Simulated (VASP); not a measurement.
# LiCdBO3 (P1) in VASP: single point with r2SCAN

Aim: the single point of LiCdBO3 with r2SCAN.

Everything below comes from runs of VASP 6.6.1. Logs are shortened: lines on timing, memory, paths and dates and some standing lists are left out, and cuts for length are marked.

## Step 1: The crystal as given

The typed cell holds 12 atoms: a = 5.110 Å, b = 6.328 Å, c = 5.281 Å, α = 91.64°, β = 121.79°, γ = 66.76°.

The cell was built by a generator and needn't be a form met in nature.

## Step 2: Single point, r2SCAN

The input, POSCAR:

```
LiCdBO3
1.0
    2.0343228900      3.8283748300      2.7054627900
    6.3269245800     -0.0769149600      0.0677467600
   -0.0939831900      0.0671679200     -5.2794393400
B O Li Cd
2 6 2 2
Direct
    0.1957230000      0.7468710000      0.9309360000
    0.8024180000      0.2648660000      0.0672040000
    0.3765420000      0.8183140000      0.8608100000
    0.6209490000      0.1881200000      0.1556130000
    0.2675510000      0.7123640000      0.2167660000
    0.7297740000      0.3029870000      0.7749460000
    0.0278240000      0.3247760000      0.2784290000
    0.9634740000      0.6858710000      0.7174630000
    0.4442480000      0.3234850000      0.3599310000
    0.5614180000      0.6770320000      0.6073680000
    0.1520950000      0.2543720000      0.7473710000
    0.8459190000      0.7686510000      0.2630230000
```

The input, INCAR.step1:

```
SYSTEM = LiCdBO3
  PREC = Accurate
  ENCUT = 520
  ISMEAR = -1
  SIGMA = 0.0211
  LREAL = .FALSE.
  LASPH = .TRUE.
  NELM = 100
  NBANDS = 48
  GGA = PE
  ALGO = Normal
  EDIFF = 1E-4
  LWAVE = .TRUE.
  LCHARG = .FALSE.
```

The input, INCAR.step2:

```
SYSTEM = LiCdBO3
  PREC = Accurate
  ENCUT = 520
  EDIFF = 1E-6
  ISMEAR = -1
  SIGMA = 0.0211
  LREAL = .FALSE.
  LASPH = .TRUE.
  NELM = 100
  ALGO = Normal
  ISIF = 2
  LWAVE = .FALSE.
  LCHARG = .FALSE.
  METAGGA = R2SCAN
  LMIXTAU = .TRUE.
  NBANDS = 48
  ISTART = 1
```

The input, KPOINTS:

```
Automatic mesh
0
Gamma
  5 3 4
  0.5 0 0.5
```

Potentials or basis: VASP PAW PBE potentials, release 64 (B, O, Li_sv, Cd).

Started as:

```sh
cat potpaw_PBE.64/B/POTCAR potpaw_PBE.64/O/POTCAR potpaw_PBE.64/Li_sv/POTCAR potpaw_PBE.64/Cd/POTCAR > POTCAR
cp INCAR.step1 INCAR
mpirun -np 1 vasp_std > vasp.out
cp INCAR.step2 INCAR
mpirun -np 1 vasp_std > vasp.out
```

OUTCAR:

```text
SYSTEM = LiCdBO3
   PREC = Accurate
   ENCUT = 520
   EDIFF = 1E-6
   ISMEAR = -1
   LREAL = .FALSE.
   LASPH = .TRUE.
   NELM = 100
   ISIF = 2
   METAGGA = R2SCAN
   ISTART = 1

 ion  position               nearest neighbor table
   1  0.196  0.747  0.931-   8 1.32   5 1.35   3 1.38  12 2.89  12 2.97
   2  0.802  0.265  0.067-   7 1.30   6 1.39   4 1.46  11 2.86
   3  0.377  0.818  0.861-   1 1.38  10 2.02  12 2.11  11 2.48
   4  0.621  0.188  0.156-   2 1.46   9 1.75  11 2.09  12 2.38
   5  0.268  0.712  0.217-   1 1.35  10 1.75  12 2.18   9 2.25
   6  0.730  0.303  0.775-   2 1.39   9 1.86  11 2.14  10 2.20
   7  0.028  0.325  0.278-   2 1.30   9 1.93  11 2.22  12 2.58
   8  0.963  0.686  0.717-   1 1.32  10 1.84  12 2.17  11 2.49
   9  0.444  0.323  0.360-   4 1.75   6 1.86   7 1.93   5 2.25  11 2.87  11 2.91  12 3.03
  10  0.561  0.677  0.607-   5 1.75   8 1.84   3 2.02   6 2.20  11 2.86  12 2.90  12 3.04  12 3.11

  11  0.152  0.254  0.747-   4 2.09   6 2.14   7 2.22   3 2.48   8 2.49   2 2.86  10 2.86   9 2.87
                             9 2.91  12 3.34  12 3.44
  12  0.846  0.769  0.263-   3 2.11   8 2.17   5 2.18   4 2.38   7 2.58   1 2.89  10 2.90   1 2.97
                             9 3.03  10 3.04  10 3.11  11 3.34  11 3.44

  LATTYP: Found a triclinic cell.
 ALAT       =     5.1102301678
 B/A-ratio  =     0.9894341850
 C/A-ratio  =     1.2474153344
 COS(alpha) =     0.0029380884
 COS(beta)  =     0.4099580917
 COS(gamma) =     0.4604393759

  Lattice vectors:

 A1 = (   2.0343228900,   3.8283748300,   2.7054627900)
 A2 = (   1.9403397000,   3.8955427500,  -2.5739765500)
 A3 = (  -4.2926016900,   3.9052897900,   2.6377160300)

Analysis of symmetry for initial positions (statically):
=====================================================================
 Subroutine PRICEL returns:
 Original cell was already a primitive cell.

 Routine SETGRP: Setting up the symmetry group for a
 triclinic supercell.

 Subroutine GETGRP returns: Found  1 space group operations
 (whereof  1 operations were pure point group operations)
 out of a pool of  2 trial point group operations.

The static configuration has the point symmetry C_1 .

Analysis of symmetry for dynamics (positions and initial velocities):
=====================================================================
 Subroutine PRICEL returns:
 Original cell was already a primitive cell.

 Routine SETGRP: Setting up the symmetry group for a
 triclinic supercell.

 Subroutine GETGRP returns: Found  1 space group operations
 (whereof  1 operations were pure point group operations)
 out of a pool of  2 trial point group operations.

The dynamic configuration has the point symmetry C_1 .

 Subroutine INISYM returns: Found  1 space group operations
 (whereof  1 operations are pure point group operations),
 and found     1 'primitive' translations

----------------------------------------------------------------------------------------

                                     Primitive cell

  volume of cell :     129.8003

  direct lattice vectors                    reciprocal lattice vectors
     2.034322890  3.828374830  2.705462790     0.003093347  0.257289362  0.003218309
     6.326924580 -0.076914960  0.067746760     0.157113552 -0.080784195 -0.003824675
    -0.093983190  0.067167920 -5.279439340     0.003601304  0.130811983 -0.187813900

  length of vectors
     5.110230168  6.327754750  5.280702994     0.257328083  0.176707053  0.228907853

  position of ions in fractional coordinates (direct lattice)
     0.195723000  0.746871000  0.930936000
     0.802418000  0.264866000  0.067204000
     0.376542000  0.818314000  0.860810000
     0.620949000  0.188120000  0.155613000
     0.267551000  0.712364000  0.216766000
     0.729774000  0.302987000  0.774946000
     0.027824000  0.324776000  0.278429000
     0.963474000  0.685871000  0.717463000
     0.444248000  0.323485000  0.359931000
     0.561418000  0.677032000  0.607368000
     0.152095000  0.254372000  0.747371000
     0.845919000  0.768651000  0.263023000

  ion indices of the primitive-cell ions
   primitive index   ion index
                 1           1
                 2           2
                 3           3
                 4           4
                 5           5
                 6           6
                 7           7
                 8           8
                 9           9
                10          10
                11          11
                12          12

----------------------------------------------------------------------------------------

 KPOINTS: Automatic mesh

Automatic generation of k-mesh.
 Grid dimensions read from file:
 generate k-points for:    5    3    4

 Generating k-lattice:

  Cartesian coordinates                     Fractional coordinates (reciprocal lattice)
     0.000618669  0.051457872  0.000643662     0.200000000 -0.000000000 -0.000000000
     0.052371184 -0.026928065 -0.001274892    -0.000000000  0.333333333  0.000000000
     0.000900326  0.032702996 -0.046953475    -0.000000000  0.000000000  0.250000000

  Length of vectors
     0.051465617  0.058902351  0.057226963

  Shift w.r.t. Gamma in fractional coordinates (k-lattice)
     0.500000000  0.000000000  0.500000000

 Subroutine IBZKPT returns following result:
 ===========================================

 Found     30 irreducible k-points:

 Following reciprocal coordinates:
            Coordinates               Weight
  0.100000 -0.000000  0.125000      2.000000
  0.300000 -0.000000  0.125000      2.000000
  0.500000 -0.000000  0.125000      2.000000
 -0.300000  0.000000  0.125000      2.000000
 -0.100000  0.000000  0.125000      2.000000
  0.100000  0.333333  0.125000      2.000000
[... 16 lines left out ...]
  0.500000  0.333333  0.375000      2.000000
 -0.300000  0.333333  0.375000      2.000000
 [... further k-points ...]
   k-points           NKPTS =     30   k-points in BZ     NKDIM =     30   number of bands    NBANDS=     48
   number of dos      NEDOS =    301   number of ions     NIONS =     12
   total plane-waves  NPLWV =  76800
   dimension x,y,z NGX =    40 NGY =   48 NGZ =   40
   dimension x,y,z NGXF=    80 NGYF=   96 NGZF=   80
   ions per type =               2   6   2   2
   NGX,Y,Z   is equivalent  to a cutoff of  13.01, 12.61, 12.59 a.u.
   NGXF,Y,Z  is equivalent  to a cutoff of  26.03, 25.22, 25.19 a.u.
 SYSTEM =  LiCdBO3
   PREC   = accura    normal or accurate (medium, high low for compatibility)
   ISTART =      1    job   : 0-new  1-cont  2-samecut
   ICHARG =      0    charge: 1-file 2-atom 10-const
   ISPIN  =      1    spin polarized calculation?
   LNONCOLLINEAR =      F non collinear calculations
   LSORBIT =      F    spin-orbit coupling
   LASPH  =      T    aspherical Exc in radial PAW
   ENCUT  =  520.0 eV  38.22 Ry    6.18 a.u.   9.50 11.77  9.82*2*pi/ulx,y,z
   NELM   =    100;   NELMIN=  2; NELMDL=  0     # of ELM steps
   EDIFF  = 0.1E-05   stopping-criterion for ELM
   LREAL  =      F    real-space projection
   EDIFFG = 0.1E-04   stopping-criterion for IOM
   NSW    =      0    number of steps for IOM
   IBRION =     -1    ionic relax: 0-MD 1-quasi-New 2-CG
   NFREE  =      0    steps in history (QN), initial steepest desc. (CG)
   ISIF   =      2    stress and relaxation
   ISYM   =      2    0-nonsym 1-usesym 2-fastsym
   POTIM  = 0.5000    time-step for ionic-motion
   TEBEG  =    0.0;   TEEND  =   0.0 temperature during run
   PSTRESS=    0.0 pullay stress
   NELECT =      72.0000    total number of electrons
   NUPDOWN=      -1.0000    fix difference up-down
   EMIN   =  10.00;   EMAX   =-10.00  energy-range for DOS
   EFERMI =   0.00;   METHOD = LEGACY
   ISMEAR =    -1;   SIGMA  =   0.02  broadening in eV -4-tet -1-fermi 0-gaus
   EFERMI_NEDOS =   21; number of points for ismear=-14 and -15
   IALGO  =     38    algorithm
   IMIX   =      4    mixing-type and parameters
     AMIX     =   0.40;   BMIX     =  1.00
     AMIX_MAG =   1.60;   BMIX_MAG =  1.00
  volume/ion in A,a.u.               =      10.82        72.99
  Fermi-wavevector in a.u.,A,eV,Ry     =   1.345118  2.541904 24.617598  1.809342
  Thomas-Fermi vector in A             =   2.473057
   LORBIT       =      0    0 simple, 1 ext, 2 COOP (PROOUT), +10 PAW based schemes
   METAGGA = R2SCAN    functional components
   LHFCALC =     F    Hartree Fock is set to
   AEXX    =    0.0000 exact exchange contribution
   IVDW    =     0    specifies the selected vdW correction
   LEPSILON=     F    determine dielectric tensor
   LRPA    =     F    only Hartree local field effects (RPA)
 non-spin polarized calculation
  energy-cutoff  :      520.00
  volume of cell :      129.80
 maximum number of plane-waves:      3507
 NGX is ok and might be reduce to    40
   NGX = 19   NGY = 23   NGZ = 19

 number of electron      72.0000002 magnetization

 Free energy of the ion-electron system (eV)
  ---------------------------------------------------
  ext. energy  EPLUGINS =         0.00000000
  ---------------------------------------------------
  free energy    TOTEN  =      -120.42958664 eV

  energy without entropy =     -120.42958664  energy(sigma->0) =     -120.42958664

 E-fermi :   1.1763     XC(G=0): -10.8116

 val. band max:        0.5906101384   @ k =   0.1000   0.3333   0.3750
 cond. band min:       4.0853187727   @ k =  -0.1000   0.0000   0.1250
 fundamental gap:      3.4947086343
 Fermi energy:         1.1762948893

 k-point     1 :       0.1000   -0.0000    0.1250
  band No.  band energies     occupation
      1     -43.1962      2.00000
      2     -43.1804      2.00000
      3     -19.3935      2.00000
      4     -19.1199      2.00000
      5     -17.7408      2.00000
      6     -17.7157      2.00000
[... 40 lines left out ...]
     47      12.5307      0.00000
     48      13.0138      0.00000
[... 1171 lines left out ...]
     47      12.7615      0.00000
     48      12.9426      0.00000

 [... further k-points ...]

------------------------ aborting loop because EDIFF is reached ----------------------------------------

  FORCE on cell =-STRESS in cart. coord.  units (eV):
  Direction    XX          YY          ZZ          XY          YZ          ZX
  --------------------------------------------------------------------------------------
  -------------------------------------------------------------------------------------
  Total        2.3789602     12.1461307      3.4120161      6.0449435     -4.9120290     -4.6895062
  in kB       29.3644536    149.9245288     42.1158741     74.6151455    -60.6311297    -57.8844423
  external PRESSURE =      73.8016188 kB  Pullay stress =       0.0000000 kB

 VOLUME and BASIS-vectors are now :
 -----------------------------------------------------------------------------
  energy-cutoff  :      520.00
  volume of cell :      129.80
      direct lattice vectors                 reciprocal lattice vectors
     2.034322890  3.828374830  2.705462790     0.003093347  0.257289362  0.003218309
     6.326924580 -0.076914960  0.067746760     0.157113552 -0.080784195 -0.003824675
    -0.093983190  0.067167920 -5.279439340     0.003601304  0.130811983 -0.187813900

 POSITION                                       TOTAL-FORCE (eV/Angst)
 -----------------------------------------------------------------------------------
      5.03607      0.75438     -4.33470         0.369025      0.924969     -0.126716
      3.30185      3.05610      1.83406        -1.286465     -1.993813      0.289441
      5.86252      1.43642     -3.47044         0.485905     -0.371617      0.694427
      2.43881      2.37321      0.87115         0.474252      1.481019      1.939462
      5.03099      0.98405     -0.37229         0.155656      0.409420     -0.599597
      3.32874      2.82260     -2.09638        -0.851837     -0.999238     -0.740899
      2.08527      0.10024     -1.37267         2.069874      2.748582     -1.578417
      6.23204      3.68398     -1.13469        -1.550025     -1.871898      1.149627
      2.91658      1.70004     -0.67642         0.217048     -0.609146     -0.812539
      5.36855      2.13804     -1.64180         0.135982      0.196987     -1.038973
      1.84856      0.61291     -3.51698        -0.526089     -0.406483      1.033030
      6.55935      3.19704      0.95206         0.306674      0.491217     -0.208847
 -----------------------------------------------------------------------------------
    total drift:                                0.013417     -0.093879      0.038635

  FREE ENERGIE OF THE ION-ELECTRON SYSTEM (eV)
  ---------------------------------------------------
  free  energy   TOTEN  =      -120.4295866351 eV

  energy  without entropy=     -120.4295866351  energy(sigma->0) =     -120.42958664
```

It took 12 min on 1 thread of AMD EPYC 9R45 (Zen 5), shared host; peak memory 0.34 GiB.

What came out:

| Property | Result |
| --- | --- |
| Free energy | -120.4296 eV |
| Largest force | 3.786 eV/Å |
| Band gap on the k mesh | 3.49 eV, indirect (least direct gap 3.64 eV) |

Forces on the atoms (eV/Å):
```
B    0.369  0.925 -0.127
B   -1.286 -1.994  0.289
O    0.486 -0.372  0.694
O    0.474  1.481  1.939
O    0.156  0.409 -0.600
O   -0.852 -0.999 -0.741
O    2.070  2.749 -1.578
O   -1.550 -1.872  1.150
Li   0.217 -0.609 -0.813
Li   0.136  0.197 -1.039
Cd  -0.526 -0.406  1.033
Cd   0.307  0.491 -0.209
```

Levels at points of the mesh, in eV from the valence-band top:
| k point | band 32 | band 33 | band 34 | band 35 | band 36 | band 37 | band 38 | band 39 | band 40 | band 41 |
| --- | --- | --- | --- | --- | --- | --- | --- | --- | --- | --- |
| (0.10, 0.00, 0.12) | -1.08 | -0.95 | -0.73 | -0.36 | -0.16 | 3.94 | 6.49 | 7.48 | 8.82 | 9.14 |

Caveat: the cutoff is under 1.25 times the usual one of these potentials, so pressure, stress and relaxed cells hold a basis-set (Pulay) error; the PAW data sets were made with another functional, which shifts forces and pressure a little.
